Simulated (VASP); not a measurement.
All values below come from PBE GGA with D3 dispersion (Becke-Johnson damping), VASP's PBE PAW potentials (set 64) (plane waves; VASP).

Input for VASP

File KPOINTS:
```
K-points
0
G
5 5 1
```

POSCAR:
```
WSe2 on Pt
1
    5.6811260000     0.0000000000     0.0000000000
   -2.8405630000     4.9200000000     0.0000000000
    0.0000000000     0.0000000000    28.0333190000
Pt W Se
16 3 6
Direct
  0.0000000000   0.0000000000   0.2760454470
  0.1700614254   0.3351355603   0.3559860406
  0.3382203551   0.1619680833   0.4332115033
  0.0000000000   0.0000000000   0.5082578654
  0.9978981432   0.4997756093   0.2759844958
  0.1650751349   0.8299385746   0.3559860406
  0.3333330000   0.6666670000   0.4348423202
  0.9998178476   0.5131967631   0.5143042438
  0.5018774661   0.0021018568   0.2759844958
  0.6666670000   0.3333330000   0.3563100375
  0.8380319167   0.1762532718   0.4332115033
  0.5133789155   0.0001821524   0.5143042438
  0.5002243907   0.4981225339   0.2759844958
  0.6648644397   0.8349248651   0.3559860406
  0.8237467282   0.6617796449   0.4332115033
  0.4868032369   0.4866210845   0.5143042438
  0.3328304554   0.0001011401   0.6624297610
  0.6672706846   0.6671695446   0.6624297610
  0.9998988599   0.3327293154   0.6624297610
  0.3345374602   0.3346747969   0.7224025925
  0.3347477151   0.3346153816   0.6017391398
  0.6653252031   0.9998626633   0.7224025925
  0.6653846184   0.0001323335   0.6017391398
  0.0001373367   0.6654625398   0.7224025925
  0.9998676665   0.6652522849   0.6017391398
```

INCAR:
```
! general
SYSTEM =WSe2 on Pt
PREC   =Normal
ENCUT  =350   ! plane-wave cut-off (eV)
LREAL  =Auto
LASPH  =.TRUE.   ! aspherical one-centre terms
SYMPREC=1E-4

! electronic loop
EDIFF  =1E-6   ! SCF stop (eV)
NELM   =100
NELMIN =4
ALGO   =Normal   ! blocked Davidson
LMAXMIX=6   ! l cut-off of mixed one-centre charges

! smearing
ISMEAR =1
SIGMA  =0.1   ! width (eV)

! functional
GGA    =PE
IVDW   =12   ! D3, Becke-Johnson

! output
LWAVE  =.FALSE.
LCHARG =.FALSE.
LORBIT =11   ! lm-projected
LVHAR  =.TRUE.

! other
LDIPOL =.TRUE.
IDIPOL =3
DIPOL  =0.5 0.5 0.5
```

POTCAR, in this order: Pt W Se (PBE.64 set). Program: vasp_std. Read from the step before: WAVECAR.

The resulting files:

### OSZICAR
```
       N       E                     dE             d eps       ncg     rms          rms(c)
DAV:   1    -0.157223124355E+03   -0.15722E+03   -0.10183E-02  2144   0.325E-01    0.610E-01
DAV:   2    -0.158231299666E+03   -0.10082E+01   -0.32713E+00  2296   0.609E+00    0.103E+01
DAV:   3    -0.157215802527E+03    0.10155E+01   -0.21564E+00  2384   0.536E+00    0.319E-01
DAV:   4    -0.157219787927E+03   -0.39854E-02   -0.24831E-02  1512   0.365E-01    0.212E-01
DAV:   5    -0.157219918101E+03   -0.13017E-03   -0.28705E-03  1656   0.170E-01    0.133E-01
DAV:   6    -0.157219918524E+03   -0.42308E-06   -0.44572E-04  1568   0.820E-02    0.980E-02
DAV:   7    -0.157219839285E+03    0.79239E-04   -0.35733E-04  1648   0.710E-02    0.327E-02
DAV:   8    -0.157219853505E+03   -0.14220E-04   -0.65339E-05  1656   0.292E-02    0.415E-02
DAV:   9    -0.157219839139E+03    0.14366E-04   -0.47784E-05  1536   0.244E-02    0.140E-02
DAV:  10    -0.157219838714E+03    0.42443E-06   -0.43479E-06   896   0.733E-03
   1 F= -.17131830E+03 E0= -.17131511E+03  d E =-.956927E-02
```

### OUTCAR
```
------------------------ aborting loop because EDIFF is reached ----------------------------------------
 Edisp (eV)  -14.09846
  FORCE on cell =-STRESS in cart. coord.  units (eV):
  Direction    XX          YY          ZZ          XY          YZ          ZX
  --------------------------------------------------------------------------------------
  Total     -22.99620   -22.99620     0.11753    -0.00000     0.00000    -0.00000
  in kB     -47.02107   -47.02108     0.24032    -0.00001     0.00000    -0.00000
  external pressure =      -31.27 kB  Pullay stress =        0.00 kB
  volume of cell :      783.56
      direct lattice vectors                 reciprocal lattice vectors
     5.681126000  0.000000000  0.000000000     0.176021444  0.101626016  0.000000000
    -2.840563000  4.920000000  0.000000000     0.000000000  0.203252033  0.000000000
     0.000000000  0.000000000 28.033319000     0.000000000  0.000000000  0.035671838
 POSITION                                       TOTAL-FORCE (eV/Angst)
 -----------------------------------------------------------------------------------
      0.00000      0.00000      7.73847         0.000000      0.000000      0.036017
      0.01417      1.64887      9.97947        -0.008436     -0.055293     -0.056410
      1.46139      0.79688     12.14436        -0.042876     -0.021215     -0.097305
      0.00000      0.00000     14.24815         0.000000      0.000000      0.421067
      4.24954      2.45890      7.73676         0.061512      0.020019     -0.007359
     -1.41968      4.08330      9.97947        -0.043667      0.034952     -0.056410
     -0.00000      3.28000     12.19007         0.000000      0.000000     -0.314131
      4.22232      2.52493     14.41765         0.006170     -0.062209      0.132668
      2.84526      0.01034      7.73676        -0.013419     -0.063280     -0.007359
      2.84057      1.64000      9.98855         0.000000      0.000000     -0.072774
      4.26031      0.86717     12.14436         0.039811     -0.026525     -0.097305
      2.91605      0.00090     14.41765        -0.056960      0.025761      0.132668
      1.42689      2.45076      7.73676        -0.048093      0.043262     -0.007359
      1.40552      4.10783      9.97947         0.052103      0.020341     -0.056410
      2.79998      3.25596     12.14436         0.003066      0.047739     -0.097305
      1.38331      2.39418     14.41765         0.050790      0.036448      0.132668
      1.89056      0.00050     18.57010         0.052482      0.001924     -0.157639
      1.89571      3.28247     18.57010        -0.024574     -0.046413     -0.157639
      4.73541      1.63703     18.57010        -0.027907      0.044488     -0.157639
      0.94988      1.64660     20.25134        -0.014335     -0.040364      0.017595
      0.95125      1.64631     16.86875         0.059317      0.100852      0.145056
      0.93962      4.91932     20.25134         0.042124      0.007767      0.017595
      3.77976      0.00065     16.86875        -0.116999      0.000944      0.145056
     -1.88951      3.27408     20.25134        -0.027789      0.032597      0.017595
      3.79068      3.27304     16.86875         0.057682     -0.101796      0.145056
 -----------------------------------------------------------------------------------
    total drift:                                0.000014      0.000024     -0.009350
  FREE ENERGIE OF THE ION-ELECTRON SYSTEM (eV)
  ---------------------------------------------------
  free  energy   TOTEN  =      -171.3183005317 eV

  energy  without entropy=     -171.3087312614  energy(sigma->0) =     -171.31511077

 total charge

# of ion       s       p       d       tot
------------------------------------------
    1        0.613   0.420   8.003   9.036
    2        0.615   0.569   8.032   9.216
    3        0.627   0.591   8.037   9.255
    4        0.624   0.485   8.076   9.185
    5        0.615   0.420   8.005   9.040
    6        0.615   0.569   8.032   9.216
    7        0.617   0.573   8.042   9.231
    8        0.605   0.496   8.069   9.169
    9        0.615   0.420   8.005   9.040
   10        0.627   0.587   8.023   9.238
   11        0.627   0.591   8.037   9.255
   12        0.605   0.496   8.069   9.169
   13        0.615   0.420   8.005   9.040
   14        0.615   0.569   8.032   9.216
   15        0.627   0.591   8.037   9.255
   16        0.605   0.496   8.069   9.169
   17        0.533   0.610   4.211   5.354
   18        0.533   0.610   4.211   5.354
   19        0.533   0.610   4.211   5.354
   20        1.475   2.349   0.069   3.894
   21        1.471   2.313   0.099   3.884
   22        1.475   2.349   0.069   3.894
   23        1.471   2.313   0.099   3.884
   24        1.475   2.349   0.069   3.894
   25        1.471   2.313   0.099   3.884
--------------------------------------------------
tot         20.302  24.107 141.714 186.123
```
(Selected blocks of OUTCAR.)

OUTCAR:
```
 val. band max:        2.4440718715   @ k =   0.4000   0.2000   0.0000

 cond. band min:       2.4540469020   @ k =   0.2000   0.2000   0.0000


 Fermi energy:         2.4465332657

 k-point     1 :       0.0000    0.0000    0.0000
  band No.  band energies     occupation
      1     -13.2687      2.00000
      2     -12.0884      2.00000
      3     -11.1081      2.00000
      4     -11.1081      2.00000
      5     -10.6849      2.00000
      6     -10.6849      2.00000
      7      -7.0003      2.00000
      8      -5.7631      2.00000
      9      -4.9305      2.00000
     10      -4.3231      2.00000
     11      -4.2900      2.00000
     12      -4.2900      2.00000
     13      -4.2825      2.00000
     14      -4.1925      2.00000
     15      -4.0991      2.00000
     16      -4.0991      2.00000
     17      -4.0541      2.00000
     18      -3.8524      2.00000
     19      -3.8180      2.00000
     20      -3.7906      2.00000
     21      -3.7906      2.00000
     22      -3.6274      2.00000
     23      -3.6274      2.00000
     24      -3.6115      2.00000
     25      -3.3988      2.00000
     26      -3.3988      2.00000
     27      -3.2206      2.00000
     28      -3.1100      2.00000
     29      -3.1100      2.00000
     30      -3.0960      2.00000
     31      -2.9045      2.00000
     32      -2.8411      2.00000
     33      -2.8411      2.00000
     34      -2.7094      2.00000
     35      -2.3529      2.00000
     36      -2.2919      2.00000
     37      -2.2919      2.00000
     38      -1.8916      2.00000
     39      -1.8916      2.00000
     40      -1.6403      2.00000
     41      -1.3781      2.00000
     42      -1.3556      2.00000
     43      -1.3556      2.00000
     44      -1.2953      2.00000
     45      -1.2953      2.00000
     46      -1.1727      2.00000
     47      -1.1727      2.00000
     48      -1.1664      2.00000
     49      -1.1245      2.00000
     50      -1.1245      2.00000
     51      -1.0481      2.00000
...
```

This is a static run: the electronic loop converged, but the atoms were held fixed and are not fully relaxed (largest force 0.42 eV/Å).  Unless said otherwise, spin-orbit coupling is left out, though it shifts the bands of the heavy elements here.

The cell is a stack of two materials on one in-plane lattice, with the Pt slab stretched to fit WSe2, hence the large in-plane stress. The stack is a metal: the band edges printed are only the levels next to the Fermi energy on this k-mesh, not a gap.
